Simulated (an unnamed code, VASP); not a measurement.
**Te3W2Se (an interface model) in VASP and in the unnamed code**

```xyz
6
Lattice="3.4113 0.0000 0.0000 -1.7056 2.9542 0.0000 0.0000 0.0000 25.3200" Properties=species:S:1:pos:R:3 pbc="T T T"
Te    1.7056    0.9847    7.5152
Te    1.7056    0.9847   11.1967
Te    0.0000    0.0000   17.7892
W     0.0000    1.9695    9.3576
W     0.0000    1.9695   15.9373
Se    0.0000    0.0000   14.3340
```

Alike in both runs: task single point; functional PBEsol; k mesh 12 × 12 × 1; occupations gaussian, width 0.04 eV; no spin polarisation.

|  | VASP | unnamed code |
| --- | --- | --- |
| version | VASP 6.6.1 | unnamed code |
| potentials or method | VASP PAW PBE potentials, release 64 (Te, W_sv, Se) | scalar-relativistic, plane waves, PAW |
| plane-wave cutoff (eV) | 520 | 420 |
| valence electrons in the cell | 52 | 92 |

|  | VASP | unnamed code | unnamed code less VASP |
| --- | --- | --- | --- |
| gap on the k mesh at the Fermi level (eV) | 0.82 | 0.83 | +0.010 |
| least direct gap on the mesh (eV) | 0.86 | 0.85 | -0.003 |
| rms of the force components (eV/Å) | 0.042 | 0.029 | -0.0127 |

The two sets of potentials don't hold the same shells in valence. The unnamed code warned: «pseudo_functional_mismatch».

Caveats: the PAW data sets were made with another functional, which shifts forces and pressure a little (VASP); spin-orbit coupling is left out, which moves the levels of the heavy elements. A hybrid or GW would open this gap; PBEsol tends to underestimate it.

Run times:

- unnamed code: 12 s of wall time on 2 threads of an Intel Xeon 6975P-C (Granite Rapids), started by `dft run input.yaml --threads 2 --pin off --max-ram 5120MiB --backend cpu --events-out ev --progress --plain --runs-dir out`.

Each time is that of a single run on a host shared with other jobs, which can slow it. A time includes anything else that the run computed. The unnamed code was a development build.
